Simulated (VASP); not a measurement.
Output of a VASP run:

File OSZICAR:
```
       N       E                     dE             d eps       ncg     rms          rms(c)
DAV:   1     0.303697665443E+03    0.30370E+03   -0.20534E+04  2284   0.128E+03
DAV:   2    -0.277676225653E+02   -0.33147E+03   -0.32429E+03  2542   0.316E+02
DAV:   3    -0.472467408003E+02   -0.19479E+02   -0.19095E+02  2491   0.703E+01
DAV:   4    -0.476804396358E+02   -0.43370E+00   -0.43165E+00  2504   0.105E+01
DAV:   5    -0.476919951801E+02   -0.11556E-01   -0.11570E-01  2668   0.145E+00    0.225E+01
DAV:   6    -0.457814459492E+02    0.19105E+01   -0.10213E+01  2383   0.159E+01    0.105E+01
DAV:   7    -0.455325028912E+02    0.24894E+00   -0.25564E+00  2374   0.668E+00    0.372E+00
DAV:   8    -0.454786636815E+02    0.53839E-01   -0.30934E-01  2556   0.316E+00    0.668E-01
DAV:   9    -0.454764106544E+02    0.22530E-02   -0.32760E-02  2662   0.814E-01    0.292E-01
DAV:  10    -0.454756337674E+02    0.77689E-03   -0.13602E-02  2689   0.643E-01    0.120E-01
DAV:  11    -0.454755275422E+02    0.10623E-03   -0.26372E-03  2487   0.251E-01    0.564E-02
DAV:  12    -0.454755209847E+02    0.65575E-05   -0.30025E-04  2692   0.943E-02    0.160E-02
DAV:  13    -0.454755255891E+02   -0.46044E-05   -0.11823E-05  2295   0.200E-02    0.327E-03
DAV:  14    -0.454755261742E+02   -0.58506E-06   -0.14039E-06  2308   0.554E-03    0.277E-03
DAV:  15    -0.454755256397E+02    0.53454E-06   -0.60139E-07  2164   0.379E-03    0.108E-03
DAV:  16    -0.454755257700E+02   -0.13033E-06   -0.32254E-08  1353   0.891E-04    0.277E-04
DAV:  17    -0.454755258194E+02   -0.49411E-07   -0.56966E-09  1359   0.368E-04
   1 F= -.45475526E+02 E0= -.45475526E+02  d E =0.000000E+00
```

File OUTCAR:
```
------------------------ aborting loop because EDIFF is reached ----------------------------------------
  FORCE on cell =-STRESS in cart. coord.  units (eV):
  Direction    XX          YY          ZZ          XY          YZ          ZX
  --------------------------------------------------------------------------------------
  Total       -0.1320271     -0.1320271      0.1360123      0.0000000      0.0000000      0.0000000
  in kB       -1.6012346     -1.6012348      1.6495670      0.0000000      0.0000000      0.0000000
  external PRESSURE =      -0.5176341 kB  Pullay stress =       0.0000000 kB
  volume of cell :      132.10
      direct lattice vectors                 reciprocal lattice vectors
     3.422311959  0.000000000  0.000000000     0.292200130  0.168701816  0.000000000
    -1.711155979  2.963809234  0.000000000     0.000000000  0.337403632  0.000000000
     0.000000000  0.000000000 13.024134832     0.000000000  0.000000000  0.076780532
  FREE ENERGIE OF THE ION-ELECTRON SYSTEM (eV)
  ---------------------------------------------------
  free  energy   TOTEN  =       -45.4755258194 eV

  energy  without entropy=      -45.4755258194  energy(sigma->0) =      -45.47552582

 total charge

# of ion       s       p       d       tot
------------------------------------------
    1        0.291   6.187   2.322   8.800
    2        0.291   6.187   2.322   8.800
    3        1.471   2.365   0.056   3.891
    4        1.471   2.365   0.056   3.891
    5        1.471   2.365   0.056   3.891
    6        1.471   2.365   0.056   3.891
--------------------------------------------------
tot          6.465  21.832   4.867  33.164

 Electric field gradients after diagonalization (V/A^2)
 (convention: |V_zz| > |V_xx| > |V_yy|)
----------------------------------------------------------------------
 ion       V_xx      V_yy      V_zz     asymmetry (V_yy - V_xx)/ V_zz
----------------------------------------------------------------------
   1      79.694    79.690  -159.384       0.000
   2      79.694    79.690  -159.384       0.000
   3      30.001    30.001   -60.002       0.000
   4      30.001    30.001   -60.002       0.000
   5      30.002    30.001   -60.002       0.000
   6      30.001    30.001   -60.002       0.000
```
(Selected blocks of OUTCAR.)

POSCAR:
```
TaSe2
1
    3.4223119586     0.0000000000     0.0000000000
   -1.7111559793     2.9638092340     0.0000000000
    0.0000000000     0.0000000000    13.0241348317
Ta Se
2 4
Direct
  0.3333330000   0.6666670000   0.2500000000
  0.6666670000   0.3333330000   0.7500000000
  0.3333330000   0.6666670000   0.8781650551
  0.6666670000   0.3333330000   0.1218349449
  0.6666670000   0.3333330000   0.3781650551
  0.3333330000   0.6666670000   0.6218349449
```

Task: Write an INCAR and KPOINTS that could have produced this output.

Result: Several could match; the one computed here: the input of the run itself, PBEsol GGA, plane waves, VASP's PBE PAW potentials (set 64).

**INCAR**
```
! general
SYSTEM =TaSe2
PREC   =Accurate
ENCUT  =400
LREAL  =.False.
LASPH  =.True.

! electronic loop
EDIFF  =1E-7
NELM   =100
ALGO   =Normal
LMAXMIX=6

! smearing
ISMEAR =-5

! functional
GGA    =PS

! ions
ISIF   =2

! output
LWAVE  =.False.
LCHARG =.True.
LORBIT =11
NEDOS  =601

! other
LEFG   =.True.
```

**KPOINTS**
```
Automatic mesh
0
Gamma
12 12 3
0 0 0
```

POTCAR, in this order: Ta_pv Se (PBE.64 set). Program: vasp_std.

Without a dispersion term in the relaxation, distances and binding between the weakly bound layers, chains or molecules are unreliable, and so is what depends on them. For a metal the tetrahedron method with Blöchl corrections gives inexact stress and forces.

The structure comes from a computed database's TaSe2 entry (P6_3/mmc); how it stands against other phases isn't given here. It was relaxed first, which changed the volume by -6 %.
